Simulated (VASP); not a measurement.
Given:

```
CELL_PARAMETERS angstrom
      2.99443     0.00000     0.00000
      0.00000     2.99443     0.00000
      0.00000     0.00000    29.79605
ATOMIC_POSITIONS crystal
  V  0.50000 0.00000 0.27388
  V  0.00000 0.50000 0.32413
  V  0.50000 0.00000 0.37438
  V  0.00000 0.50000 0.42463
  V  0.50000 0.00000 0.47488
  V  0.00000 0.50000 0.52512
  V  0.50000 0.00000 0.57537
  V  0.00000 0.50000 0.62562
  V  0.50000 0.00000 0.67587
  V  0.00000 0.50000 0.72612
```

These are PBE GGA, VASP's PBE PAW potentials (set 64) (plane waves; VASP) values and carry that method's errors. Numerical set-up: PREC = Normal, EDIFF = 1E-5, 400 eV cut-off, 9×9×1 Γ-centred mesh, first-order Methfessel-Paxton smearing of 0.10 eV, potentials V_sv.

The ions are relaxed. What does this cell relax into?

```
CELL_PARAMETERS angstrom
      2.99443     0.00000     0.00000
      0.00000     2.99443     0.00000
      0.00000     0.00000    29.79605
ATOMIC_POSITIONS crystal
  V  0.50000 0.00000 0.27832
  V  0.00000 0.50000 0.32188
  V  0.50000 0.00000 0.37215
  V  0.00000 0.50000 0.42430
  V  0.50000 0.00000 0.47469
  V  0.00000 0.50000 0.52531
  V  0.50000 0.00000 0.57570
  V  0.00000 0.50000 0.62785
  V  0.50000 0.00000 0.67812
  V  0.00000 0.50000 0.72168
```

How much energy does the relaxation gain?

The energy (σ→0) changes by -22.2 meV/atom, in 8 ionic steps.

| step | E(σ→0) (eV) | max force (eV/Å) | pressure (GPa) | volume (Å³) |
|---|---|---|---|---|
| 1 | -86.9590 | 0.931 | -3.16 | 267.17 |
| 2 | -87.0861 | 0.626 | -2.75 | 267.17 |
| 3 | -87.1617 | 0.256 | -1.97 | 267.17 |
| 4 | -87.1616 | 0.209 | -2.04 | 267.17 |
| 5 | -87.1762 | 0.115 | -1.85 | 267.17 |
| 6 | -87.1801 | 0.073 | -1.73 | 267.17 |
| 7 | -87.1803 | 0.087 | -1.70 | 267.17 |
| 8 | -87.1813 | 0.028 | -1.71 | 267.17 |

The cell is a thin slab with vacuum, built from V (bcc): (100) face. The run is not spin-polarised, so no magnetic state was tried.
